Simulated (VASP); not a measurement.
# Ge5I in VASP: work function with PBE+D3(BJ)

Aim: the work function of Ge5I with PBE+D3(BJ).

All numbers are computed with VASP 6.6.1; they aren't measurements. Logs are shortened: lines on timing, memory, paths and dates and some standing lists are left out, and cuts for length are marked.

## (1) Starting point

The cell holds a slab with vacuum, 12 atoms: a = 4.033 Å, b = 4.033 Å, c = 33.095 Å, α = 90.00°, β = 90.00°, γ = 120.00°.

The cell was built by a generator and needn't be a form met in nature.

## (2) Work function, PBE+D3(BJ)

The input, INCAR:

```
SYSTEM = Ge5I
PREC     = Accurate       ! precision mode
ENCUT    = 520            ! plane-wave cutoff, eV
EDIFF    = 1E-7           ! SCF threshold, eV
ISMEAR   = 0              ! smearing method
SIGMA    = 0.03           ! smearing width, eV
LREAL    = .False.        ! projectors in reciprocal space
LASPH    = .True.         ! aspherical terms in the spheres
NELM     = 60             ! most SCF steps
ALGO     = Normal         ! electronic algorithm
ISIF     = 2              ! what is computed and relaxed
LWAVE    = .False.        ! write WAVECAR
LCHARG   = .True.         ! write CHGCAR
LDIPOL   = .True.       
IDIPOL   = 3            
DIPOL    = 0.5 0.5 0.500
GGA      = PE             ! functional
IVDW     = 12             ! dispersion correction
LVHAR    = .True.       
LVACPOTAV= .True.       
KPAR     = 4
```

The input, KPOINTS:

```
Automatic mesh
0
Gamma
  7 7 1
  0 0 0
```

The input, POSCAR:

```
Ge5I                                    
1.0
    4.0330683600      0.0000000000      0.0000000000
   -2.0165342300      3.4927396400      0.0000000000
    0.0000000000      0.0000000000     33.0951571600
  Ge              I             
    10     2
Direct
     0.0000000000000000    0.0000000000000000    0.2889020923747648
     0.6666669999999968    0.3333330000000032    0.3130842615181130
     0.6666669999999968    0.3333330000000032    0.3878133430919473
     0.3333330000000032    0.6666669999999968    0.4128343181214634
     0.3333330000000032    0.6666669999999968    0.4875556055229110
     0.0000000000000000    0.0000000000000000    0.5124443944770890
     0.0000000000000000    0.0000000000000000    0.5871687218785395
     0.6666669999999968    0.3333330000000032    0.6121896869080546
     0.6666669999999968    0.3333330000000032    0.6869157384818870
     0.3333330000000032    0.6666669999999968    0.7110979076252352
     0.3333330000000032    0.6666669999999968    0.7878140926407748
     0.0000000000000000    0.0000000000000000    0.2121859073592252
```

Potentials or basis: VASP PAW PBE potentials, release 64 (Ge_d, I).

The run is started by

```sh
> cat potpaw_PBE.64/Ge_d/POTCAR potpaw_PBE.64/I/POTCAR > POTCAR
> mpirun -np 4 vasp_std > vasp.out
```

OUTCAR:

```text
SYSTEM = Ge5I
   PREC = Accurate
   ENCUT = 520
   EDIFF = 1E-7
   ISMEAR = 0
   LREAL = .False.
   LASPH = .True.
   NELM = 60
   ISIF = 2
   GGA = PE
   IVDW = 12
 IVDW          = 12

 ion  position               nearest neighbor table
   1  0.000  0.000  0.289-   2 2.46   2 2.46   2 2.46  12 2.54
   2  0.667  0.333  0.313-   1 2.46   1 2.46   1 2.46   3 2.47
   3  0.667  0.333  0.388-   4 2.47   4 2.47   4 2.47   2 2.47
   4  0.333  0.667  0.413-   3 2.47   3 2.47   3 2.47   5 2.47
   5  0.333  0.667  0.488-   6 2.47   6 2.47   6 2.47   4 2.47
   6  0.000  0.000  0.512-   5 2.47   5 2.47   5 2.47   7 2.47
   7  0.000  0.000  0.587-   8 2.47   8 2.47   8 2.47   6 2.47
   8  0.667  0.333  0.612-   7 2.47   7 2.47   7 2.47   9 2.47
   9  0.667  0.333  0.687-  10 2.46  10 2.46  10 2.46   8 2.47
  10  0.333  0.667  0.711-   9 2.46   9 2.46   9 2.46  11 2.54
  11  0.333  0.667  0.788-  10 2.54
  12  0.000  0.000  0.212-   1 2.54

  LATTYP: Found a hexagonal cell.
 ALAT       =     4.0330683600
 C/A-ratio  =     8.2059499631

  Lattice vectors:

 A1 = (   4.0330683600,   0.0000000000,   0.0000000000)
 A2 = (  -2.0165342300,   3.4927396400,   0.0000000000)
 A3 = (   0.0000000000,   0.0000000000,  33.0951571600)

Analysis of symmetry for initial positions (statically):
=====================================================================
 Subroutine PRICEL returns:
 Original cell was already a primitive cell.

 Routine SETGRP: Setting up the symmetry group for a
 hexagonal supercell.

 Subroutine GETGRP returns: Found 12 space group operations
 (whereof  6 operations were pure point group operations)
 out of a pool of 24 trial point group operations.

The static configuration has the point symmetry C_3v.
 The point group associated with its full space group is D_3d.

Analysis of symmetry for dynamics (positions and initial velocities):
=====================================================================
 Subroutine PRICEL returns:
 Original cell was already a primitive cell.

 Routine SETGRP: Setting up the symmetry group for a
 hexagonal supercell.

 Subroutine GETGRP returns: Found 12 space group operations
 (whereof  6 operations were pure point group operations)
 out of a pool of 24 trial point group operations.

The dynamic configuration has the point symmetry C_3v.
 The point group associated with its full space group is D_3d.

 Subroutine INISYM returns: Found 12 space group operations
 (whereof  6 operations are pure point group operations),
 and found     1 'primitive' translations

----------------------------------------------------------------------------------------

                                     Primitive cell

  volume of cell :     466.1935

  direct lattice vectors                    reciprocal lattice vectors
     4.033068360  0.000000000  0.000000000     0.247950174  0.143154104  0.000000000
    -2.016534230  3.492739640  0.000000000     0.000000000  0.286308200  0.000000000
     0.000000000  0.000000000 33.095157160     0.000000000  0.000000000  0.030215901

  length of vectors
     4.033068360  4.033068372 33.095157160     0.286308201  0.286308200  0.030215901

  position of ions in fractional coordinates (direct lattice)
     0.000000000  0.000000000  0.288902092
     0.666667000  0.333333000  0.313084262
     0.666667000  0.333333000  0.387813343
     0.333333000  0.666667000  0.412834318
     0.333333000  0.666667000  0.487555606
     0.000000000  0.000000000  0.512444394
     0.000000000  0.000000000  0.587168722
     0.666667000  0.333333000  0.612189687
     0.666667000  0.333333000  0.686915738
     0.333333000  0.666667000  0.711097908
     0.333333000  0.666667000  0.787814093
     0.000000000  0.000000000  0.212185907

  ion indices of the primitive-cell ions
   primitive index   ion index
                 1           1
                 2           2
                 3           3
                 4           4
                 5           5
                 6           6
                 7           7
                 8           8
                 9           9
                10          10
                11          11
                12          12

----------------------------------------------------------------------------------------

 KPOINTS: Automatic mesh

Automatic generation of k-mesh.
 Grid dimensions read from file:
 generate k-points for:    7    7    1

 Generating k-lattice:

  Cartesian coordinates                     Fractional coordinates (reciprocal lattice)
     0.035421453  0.020450586  0.000000000     0.142857143  0.000000000  0.000000000
     0.000000000  0.040901171  0.000000000     0.000000000  0.142857143  0.000000000
     0.000000000  0.000000000  0.030215901     0.000000000  0.000000000  1.000000000

  Length of vectors
     0.040901172  0.040901171  0.030215901

  Shift w.r.t. Gamma in fractional coordinates (k-lattice)
     0.000000000  0.000000000  0.000000000

 Subroutine IBZKPT returns following result:
 ===========================================

 Found      8 irreducible k-points:

 Following reciprocal coordinates:
            Coordinates               Weight
  0.000000  0.000000  0.000000      1.000000
  0.142857 -0.000000  0.000000      6.000000
  0.285714 -0.000000  0.000000      6.000000
  0.428571 -0.000000  0.000000      6.000000
  0.142857  0.142857  0.000000      6.000000
  0.285714  0.142857  0.000000     12.000000
  0.428571  0.142857  0.000000      6.000000
  0.285714  0.285714  0.000000      6.000000
   k-points           NKPTS =      8   k-points in BZ     NKDIM =      8   number of bands    NBANDS=     92
   number of dos      NEDOS =    301   number of ions     NIONS =     12
   total plane-waves  NPLWV = 225000
   dimension x,y,z NGX =    30 NGY =   30 NGZ =  250
   dimension x,y,z NGXF=    60 NGYF=   60 NGZF=  500
   ions per type =              10   2
   NGX,Y,Z   is equivalent  to a cutoff of  12.37, 12.37, 12.56 a.u.
   NGXF,Y,Z  is equivalent  to a cutoff of  24.73, 24.73, 25.12 a.u.
 SYSTEM =  Ge5I
   PREC   = accura    normal or accurate (medium, high low for compatibility)
   ISTART =      0    job   : 0-new  1-cont  2-samecut
   ICHARG =      2    charge: 1-file 2-atom 10-const
   ISPIN  =      1    spin polarized calculation?
   LNONCOLLINEAR =      F non collinear calculations
   LSORBIT =      F    spin-orbit coupling
   LASPH  =      T    aspherical Exc in radial PAW
   ENCUT  =  520.0 eV  38.22 Ry    6.18 a.u.   7.50  7.50 61.54*2*pi/ulx,y,z
   NELM   =     60;   NELMIN=  2; NELMDL= -5     # of ELM steps
   EDIFF  = 0.1E-06   stopping-criterion for ELM
   LREAL  =      F    real-space projection
   EDIFFG = 0.1E-05   stopping-criterion for IOM
   NSW    =      0    number of steps for IOM
   IBRION =     -1    ionic relax: 0-MD 1-quasi-New 2-CG
   NFREE  =      0    steps in history (QN), initial steepest desc. (CG)
   ISIF   =      2    stress and relaxation
   ISYM   =      2    0-nonsym 1-usesym 2-fastsym
   POTIM  = 0.5000    time-step for ionic-motion
   TEBEG  =    0.0;   TEEND  =   0.0 temperature during run
   PSTRESS=    0.0 pullay stress
   NELECT =     154.0000    total number of electrons
   NUPDOWN=      -1.0000    fix difference up-down
   EMIN   =  10.00;   EMAX   =-10.00  energy-range for DOS
   EFERMI =   0.00;   METHOD = LEGACY
   ISMEAR =     0;   SIGMA  =   0.03  broadening in eV -4-tet -1-fermi 0-gaus
   EFERMI_NEDOS =   21; number of points for ismear=-14 and -15
   IALGO  =     38    algorithm
   IMIX   =      4    mixing-type and parameters
     AMIX     =   0.40;   BMIX     =  1.00
     AMIX_MAG =   1.60;   BMIX_MAG =  1.00
  volume/ion in A,a.u.               =      38.85       262.17
  Fermi-wavevector in a.u.,A,eV,Ry     =   1.131687  2.138578 17.425191  1.280715
  Thomas-Fermi vector in A             =   2.268387
   LORBIT       =      0    0 simple, 1 ext, 2 COOP (PROOUT), +10 PAW based schemes
   GGA     = PE    functional components
   LHFCALC =     F    Hartree Fock is set to
   AEXX    =    0.0000 exact exchange contribution
   IVDW    =    12    specifies the selected vdW correction
   LEPSILON=     F    determine dielectric tensor
   LRPA    =     F    only Hartree local field effects (RPA)
 non-spin polarized calculation
 Gauss-broadening in eV      SIGMA  =   0.03
  energy-cutoff  :      520.00
  volume of cell :      466.19
 maximum number of plane-waves:     12609
 NGX is ok and might be reduce to    30
   NGX = 15   NGY = 15   NGZ =123

 number of electron     154.0000053 magnetization

 dipolmoment           0.000000      0.000000     -0.001120 electrons x Angstroem

 Free energy of the ion-electron system (eV)
  ---------------------------------------------------
  ext. energy  EPLUGINS =         0.00000000
  ---------------------------------------------------
  free energy    TOTEN  =       -48.50829349 eV

  energy without entropy =      -48.50741423  energy(sigma->0) =      -48.50785386

 E-fermi :   1.4697     XC(G=0):  -6.5996

 val. band max:        1.3927089249   @ k =   0.0000   0.0000   0.0000
 cond. band min:       1.4736333520   @ k =   0.0000   0.0000   0.0000
 fundamental gap:      0.0809244271
 Fermi energy:         1.4697102363

 k-point     1 :       0.0000    0.0000    0.0000
  band No.  band energies     occupation
      1     -23.5981      2.00000
      2     -23.5981      2.00000
      3     -23.5880      2.00000
      4     -23.5837      2.00000
      5     -23.5837      2.00000
      6     -23.5737      2.00000
[... 725 lines left out ...]
     88       6.2198      0.00000
     89       6.2590      0.00000
 [bands above 89 left out]

------------------------ aborting loop because EDIFF is reached ----------------------------------------

 Edisp (eV)   -3.28151

 E8    (eV) :    -1.4918

  FORCE on cell =-STRESS in cart. coord.  units (eV):
  Direction    XX          YY          ZZ          XY          YZ          ZX
  --------------------------------------------------------------------------------------
  -------------------------------------------------------------------------------------
  Total       2.16109     2.16109    -0.47429    -0.00000    -0.00000     0.00000
  in kB       7.42708     7.42708    -1.62999    -0.00000    -0.00000     0.00000
  external pressure =        4.41 kB  Pullay stress =        0.00 kB

 VOLUME and BASIS-vectors are now :
 -----------------------------------------------------------------------------
  energy-cutoff  :      520.00
  volume of cell :      466.19
      direct lattice vectors                 reciprocal lattice vectors
     4.033068360  0.000000000  0.000000000     0.247950174  0.143154104  0.000000000
    -2.016534230  3.492739640  0.000000000     0.000000000  0.286308200  0.000000000
     0.000000000  0.000000000 33.095157160     0.000000000  0.000000000  0.030215901

 POSITION                                       TOTAL-FORCE (eV/Angst)
 -----------------------------------------------------------------------------------
      0.00000      0.00000      9.56126        -0.000000      0.000000      0.007884
      2.01654      1.16425     10.36157         0.000000     -0.000000      0.008196
      2.01654      1.16425     12.83474         0.000000      0.000000      0.008290
     -0.00000      2.32849     13.66282         0.000000      0.000000      0.007583
     -0.00000      2.32849     16.13573         0.000000     -0.000000      0.003792
      0.00000      0.00000     16.95943        -0.000000      0.000000     -0.003792
      0.00000      0.00000     19.43244        -0.000000     -0.000000     -0.007583
      2.01654      1.16425     20.26051         0.000000     -0.000000     -0.008290
      2.01654      1.16425     22.73358        -0.000000      0.000000     -0.008196
     -0.00000      2.32849     23.53390         0.000000     -0.000000     -0.007884
     -0.00000      2.32849     26.07283        -0.000000      0.000000     -0.002530
      0.00000      0.00000      7.02233         0.000000     -0.000000      0.002530
 -----------------------------------------------------------------------------------
    total drift:                                0.000068     -0.000039     -0.228527

  FREE ENERGIE OF THE ION-ELECTRON SYSTEM (eV)
  ---------------------------------------------------
  free  energy   TOTEN  =       -51.7898033592 eV

  energy  without entropy=      -51.7889241007  energy(sigma->0) =      -51.78936373

 vacuum level on the upper side and lower side of the slab         6.180         6.194
```

It took 3 min on 4 MPI ranks of Intel Xeon Platinum 8559C (Emerald Rapids), shared host; peak memory 0.67 GiB.

What came out:

```yaml
Free_energy: -51.7898 eV
Largest_force: 0.008 eV/Å
Band_gap_on_the_k_mesh: none (metal or under the smearing width)
Dispersion_energy_per_atom: -0.273 eV
Work_function_of_the_upper_face: 4.71 eV
Work_function_of_the_lower_face: 4.72 eV
```

Forces in eV/Å, atoms in the order of the input:
```
Ge   0.000  0.000  0.008
Ge   0.000  0.000  0.008
Ge   0.000  0.000  0.008
Ge   0.000  0.000  0.008
Ge   0.000  0.000  0.004
Ge   0.000  0.000 -0.004
Ge   0.000  0.000 -0.008
Ge   0.000  0.000 -0.008
Ge   0.000  0.000 -0.008
Ge   0.000  0.000 -0.008
I    0.000  0.000 -0.003
I    0.000  0.000  0.003
```

Spin-orbit coupling is left out, which matters for the levels of I.
